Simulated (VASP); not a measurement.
# SrCa2 (P1) in VASP: single point with LDA

Aim: the single point of SrCa2 with LDA.

Everything below comes from runs of VASP 6.6.1. Logs are shortened: lines on timing, memory, paths and dates and some standing lists are left out, and cuts for length are marked.

### Step 1. The structure

The typed cell holds 12 atoms: a = 7.873 Å, b = 8.208 Å, c = 10.607 Å, α = 67.24°, β = 70.19°, γ = 74.89°.

The cell comes from a database or a generator and needn't be the stable form of this composition.

### Step 2. Single point, LDA

The input, INCAR:

```
SYSTEM = SrCa2
ALGO = Normal
EDIFF = 1E-6
ENCUT = 520
GGA = CA
ISIF = 2
ISMEAR = -1
KPAR = 4
LASPH = .True.
LCHARG = .False.
LREAL = .False.
LWAVE = .False.
NBANDS = 72
NELM = 100
PREC = Accurate
SIGMA = 0.05
```

The input, KPOINTS:

```
k-points
0
Gamma
  4 4 4
  0 0 0
```

The input, POSCAR:

```
SrCa2
1.0
   -2.0518750000      3.5539517508     -6.7187500000
    4.1037500000      7.1079035016      0.0000000000
    8.2075000000      0.0000000000     -6.7187500000
Sr Ca
4 8
Direct
    0.3839575485      0.4705260315      0.8673800890
    0.3839575485      0.9705260315      0.8673800890
    0.7257955173      0.8074391170      0.5223664721
    0.7257955173      0.3074391170      0.5223664721
    0.0564608932      0.6389413080      0.1940748956
    0.0564608932      0.1389413080      0.1940748956
    0.9433052429      0.3596202982      0.8088193187
    0.6170540791      0.5252346682      0.1408561217
    0.9433052429      0.8596202982      0.8088193187
    0.2734267191      0.6982385771      0.4665031027
    0.6170540791      0.0252346682      0.1408561217
    0.2734267191      0.1982385771      0.4665031027
```

Potentials or basis: VASP PAW LDA potentials, release 64 (Sr_sv, Ca_sv).

Command:

```bash
$ cat potpaw_LDA.64/Sr_sv/POTCAR potpaw_LDA.64/Ca_sv/POTCAR > POTCAR
$ mpirun -np 4 vasp_std > vasp.out
```

OUTCAR:

```text
SYSTEM = SrCa2
   EDIFF = 1E-6
   ENCUT = 520
   GGA = CA
   ISIF = 2
   ISMEAR = -1
   LASPH = .True.
   LREAL = .False.
   NELM = 100
   PREC = Accurate

 ion  position               nearest neighbor table
   1  0.384  0.471  0.867-   5 4.04   6 4.05   9 4.10   7 4.10   2 4.10   2 4.10   8 4.13  11 4.13
                             7 4.14   3 4.20   4 4.20
   2  0.384  0.971  0.867-   6 4.04   5 4.05   7 4.10   9 4.10   1 4.10   1 4.10  11 4.13   8 4.13
                             9 4.14   4 4.20   3 4.20
   3  0.726  0.807  0.522-  11 4.03  10 4.05   5 4.06   6 4.06   4 4.10   4 4.10   1 4.20   2 4.20

   4  0.726  0.307  0.522-   8 4.03  12 4.05   6 4.06   5 4.06   3 4.10   3 4.10   2 4.20   1 4.20

   5  0.056  0.639  0.194-   1 4.04   2 4.05   3 4.06   4 4.06
   6  0.056  0.139  0.194-   2 4.04   1 4.05   4 4.06   3 4.06
   7  0.943  0.360  0.809-   2 4.10   1 4.10   1 4.14
   8  0.617  0.525  0.141-   4 4.03   1 4.13   2 4.13
   9  0.943  0.860  0.809-   1 4.10   2 4.10   2 4.14
  10  0.273  0.698  0.467-   3 4.05
  11  0.617  0.025  0.141-   3 4.03   2 4.13   1 4.13
  12  0.273  0.198  0.467-   4 4.05

  LATTYP: Found a triclinic cell.
 ALAT       =     7.8728880105
 B/A-ratio  =     2.2528953790
 C/A-ratio  =     2.9080225219
 COS(alpha) =     0.0017205962
 COS(beta)  =     0.5644686236
 COS(gamma) =     0.8056776780

  Lattice vectors:

 A1 = (  -2.0518750000,   3.5539517508,  -6.7187500000)
 A2 = (  -8.2075000000,  14.2158070032,  -6.7187500000)
 A3 = (  10.2593750000,  -3.5539517508, -20.1562500000)

Analysis of symmetry for initial positions (statically):
=====================================================================
 Subroutine PRICEL returns following result:

  LATTYP: Found a base centered monoclinic cell.
 ALAT       =    15.2016018379
 B/A-ratio  =     0.2699551037
 C/A-ratio  =     0.6434053586
 COS(beta)  =    -0.2674194219

  Lattice vectors:

 A1 = (   4.1037500000,   0.0000000000,   6.7187500000)
 A2 = (   2.0518750000,  -3.5539517508,   6.7187500000)
 A3 = (   6.1556250000,  -3.5539517508,  -6.7187500000)

   2 primitive cells build up your supercell.

 Routine SETGRP: Setting up the symmetry group for a
 triclinic supercell.

 Subroutine GETGRP returns: Found  1 space group operations
 (whereof  1 operations were pure point group operations)
 out of a pool of  2 trial point group operations.
[... 138 lines left out ...]
   EDIFFG = 0.1E-04   stopping-criterion for IOM
   NSW    =      0    number of steps for IOM
   IBRION =     -1    ionic relax: 0-MD 1-quasi-New 2-CG
   NFREE  =      0    steps in history (QN), initial steepest desc. (CG)
   ISIF   =      2    stress and relaxation
   ISYM   =      2    0-nonsym 1-usesym 2-fastsym
   POTIM  = 0.5000    time-step for ionic-motion
   TEBEG  =    0.0;   TEEND  =   0.0 temperature during run
   PSTRESS=    0.0 pullay stress
   NELECT =     120.0000    total number of electrons
   NUPDOWN=      -1.0000    fix difference up-down
   EMIN   =  10.00;   EMAX   =-10.00  energy-range for DOS
   EFERMI =   0.00;   METHOD = LEGACY
   ISMEAR =    -1;   SIGMA  =   0.05  broadening in eV -4-tet -1-fermi 0-gaus
   EFERMI_NEDOS =   21; number of points for ismear=-14 and -15
   IALGO  =     38    algorithm
   IMIX   =      4    mixing-type and parameters
     AMIX     =   0.40;   BMIX     =  1.00
     AMIX_MAG =   1.60;   BMIX_MAG =  1.00
  volume/ion in A,a.u.               =      48.99       330.63
  Fermi-wavevector in a.u.,A,eV,Ry     =   0.963883  1.821476 12.640783  0.929071
  Thomas-Fermi vector in A             =   2.093467
   LORBIT       =      0    0 simple, 1 ext, 2 COOP (PROOUT), +10 PAW based schemes
   GGA     = CA    functional components
   LHFCALC =     F    Hartree Fock is set to
   AEXX    =    0.0000 exact exchange contribution
   IVDW    =     0    specifies the selected vdW correction
   LEPSILON=     F    determine dielectric tensor
   LRPA    =     F    only Hartree local field effects (RPA)
 non-spin polarized calculation
  energy-cutoff  :      520.00
  volume of cell :      587.94
 maximum number of plane-waves:     15868
 NGX is ok and might be reduce to    60
   NGX = 29   NGY = 31   NGZ = 39

 number of electron     120.0000006 magnetization

 Free energy of the ion-electron system (eV)
  ---------------------------------------------------
  ext. energy  EPLUGINS =         0.00000000
  ---------------------------------------------------
  free energy    TOTEN  =       -24.39148188 eV

  energy without entropy =      -24.27828518  energy(sigma->0) =      -24.33488353

 E-fermi :   1.4675     XC(G=0):  -7.6403

 val. band max:        1.4640729169   @ k =  -0.2500   0.2500   0.0000
 cond. band min:       1.4676063243   @ k =   0.2500   0.2500   0.5000
 fundamental gap:      0.0035334074
 Fermi energy:         1.4675052572

 k-point     1 :       0.0000    0.0000    0.0000
  band No.  band energies     occupation
      1     -40.4509      2.00000
      2     -40.4482      2.00000
      3     -40.4454      2.00000
      4     -40.4432      2.00000
      5     -40.4248      2.00000
      6     -40.4225      2.00000
[... 1789 lines left out ...]
     71       2.2252      0.00000
     72       2.2774      0.00000

 [... further k-points ...]
[... 5 lines left out ...]
  --------------------------------------------------------------------------------------
  -------------------------------------------------------------------------------------
  Total       -7.8605231     -7.7489790     -7.7995155      0.0009166     -0.1229077      0.0704905
  in kB      -21.4205134    -21.1165475    -21.2542631      0.0024979     -0.3349327      0.1920918
  external PRESSURE =     -21.2637747 kB  Pullay stress =       0.0000000 kB

 VOLUME and BASIS-vectors are now :
 -----------------------------------------------------------------------------
  energy-cutoff  :      520.00
  volume of cell :      587.94
      direct lattice vectors                 reciprocal lattice vectors
    -2.051875000  3.553951751 -6.718750000    -0.081226520  0.046896153 -0.099224806
     4.103750000  7.107903502  0.000000000     0.040613260  0.117240384  0.049612403
     8.207500000  0.000000000 -6.718750000     0.081226520 -0.046896153 -0.049612403

 POSITION                                       TOTAL-FORCE (eV/Angst)
 -----------------------------------------------------------------------------------
      8.26211      4.70902     -8.40742         0.003037     -0.001662     -0.004058
     10.31399      8.26297     -8.40742         0.003037     -0.001662     -0.004058
      6.11161      8.31864     -8.38609         0.002504     -0.001365     -0.000361
      4.05973      4.76469     -8.38609         0.002504     -0.001365     -0.000361
      4.09907      4.74219     -1.68329         0.002727     -0.001415      0.004143
      2.04720      1.18824     -1.68329         0.002727     -0.001415      0.004143
      6.17863      5.90861    -11.77209         0.002308     -0.001400     -0.000745
      2.04539      5.92630     -5.09221        -0.003343      0.001815      0.000103
      8.23051      9.46256    -11.77209         0.002308     -0.001400     -0.000745
      6.13318      5.93476     -4.97140        -0.007233      0.004028      0.000917
     -0.00648      2.37235     -5.09221        -0.003343      0.001815      0.000103
      4.08131      2.38081     -4.97140        -0.007233      0.004028      0.000917
 -----------------------------------------------------------------------------------
    total drift:                               -0.000053     -0.000277     -0.000182

  FREE ENERGIE OF THE ION-ELECTRON SYSTEM (eV)
  ---------------------------------------------------
  free  energy   TOTEN  =       -24.3914818794 eV

  energy  without entropy=      -24.2782851843  energy(sigma->0) =      -24.33488353
```

OSZICAR:

```text
N       E                     dE             d eps       ncg     rms          rms(c)
DAV:   1     0.117165874020E+04    0.11717E+04   -0.56683E+04  5496   0.147E+03
DAV:   2     0.773280005647E+02   -0.10943E+04   -0.10810E+04  5360   0.439E+02
DAV:   3    -0.110058085705E+02   -0.88334E+02   -0.86174E+02  7848   0.894E+01
DAV:   4    -0.231343370666E+02   -0.12129E+02   -0.11932E+02  8792   0.276E+01
DAV:   5    -0.244288471534E+02   -0.12945E+01   -0.12888E+01  7544   0.661E+00    0.241E+01
DAV:   6    -0.244048305591E+02    0.24017E-01   -0.86963E-01  6744   0.337E+00    0.144E+01
DAV:   7    -0.243977764827E+02    0.70541E-02   -0.29567E-01  6800   0.280E+00    0.950E-01
DAV:   8    -0.243917479773E+02    0.60285E-02   -0.31992E-02  6792   0.727E-01    0.345E-01
DAV:   9    -0.243914327452E+02    0.31523E-03   -0.93999E-03  7096   0.345E-01    0.954E-02
DAV:  10    -0.243914665709E+02   -0.33826E-04   -0.12701E-03  7632   0.117E-01    0.794E-02
DAV:  11    -0.243914814200E+02   -0.14849E-04   -0.15645E-04  7904   0.575E-02    0.466E-02
DAV:  12    -0.243914831481E+02   -0.17280E-05   -0.85584E-05  6792   0.436E-02    0.141E-02
DAV:  13    -0.243914815327E+02    0.16154E-05   -0.22312E-05  6920   0.359E-02    0.675E-03
DAV:  14    -0.243914824275E+02   -0.89484E-06   -0.13885E-05  6248   0.203E-02    0.536E-03
DAV:  15    -0.243914818794E+02    0.54812E-06   -0.38588E-06  5184   0.161E-02
   1 F= -.24391482E+02 E0= -.24334884E+02  d E =-.113197E+00
```

Wall time 6.7 min (4 MPI ranks of Intel Xeon Platinum 8559C (Emerald Rapids), shared host); peak memory 1.2 GiB.

What came out:

| Item | Value |
| --- | --- |
| Free energy | -24.3915 eV |
| Pressure | -2.1 GPa |
| Largest force | 0.008 eV/Å |
| Band gap on the k mesh | none (metal or under the smearing width) |

Forces on the atoms (eV/Å):
```
Sr   0.003 -0.002 -0.004
Sr   0.003 -0.002 -0.004
Sr   0.003 -0.001  0.000
Sr   0.003 -0.001  0.000
Ca   0.003 -0.001  0.004
Ca   0.003 -0.001  0.004
Ca   0.002 -0.001 -0.001
Ca  -0.003  0.002  0.000
Ca   0.002 -0.001 -0.001
Ca  -0.007  0.004  0.001
Ca  -0.003  0.002  0.000
Ca  -0.007  0.004  0.001
```

Levels at points of the mesh, in eV from the Fermi level:
```csv
k point,band 58,band 59,band 60,band 61,band 62,band 63
"(0.00, 0.00, 0.00)",-0.62,-0.43,-0.39,-0.08,0.15,0.19
"(0.50, 0.00, 0.00)",-0.60,-0.43,-0.38,0.15,0.15,0.19
"(0.00, 0.50, 0.00)",-0.70,-0.27,-0.27,0.31,0.31,0.38
"(0.50, 0.50, 0.00)",-0.57,-0.12,-0.12,0.21,0.21,0.32
"(0.00, 0.00, 0.50)",-0.70,-0.14,-0.07,0.03,0.03,0.10
"(0.50, 0.00, 0.50)",-0.40,-0.14,-0.07,0.03,0.10,0.23
"(0.00, 0.50, 0.50)",-0.31,-0.07,-0.07,-0.04,-0.04,0.21
"(0.50, 0.50, 0.50)",-0.81,0.22,0.22,0.24,0.24,0.27
```
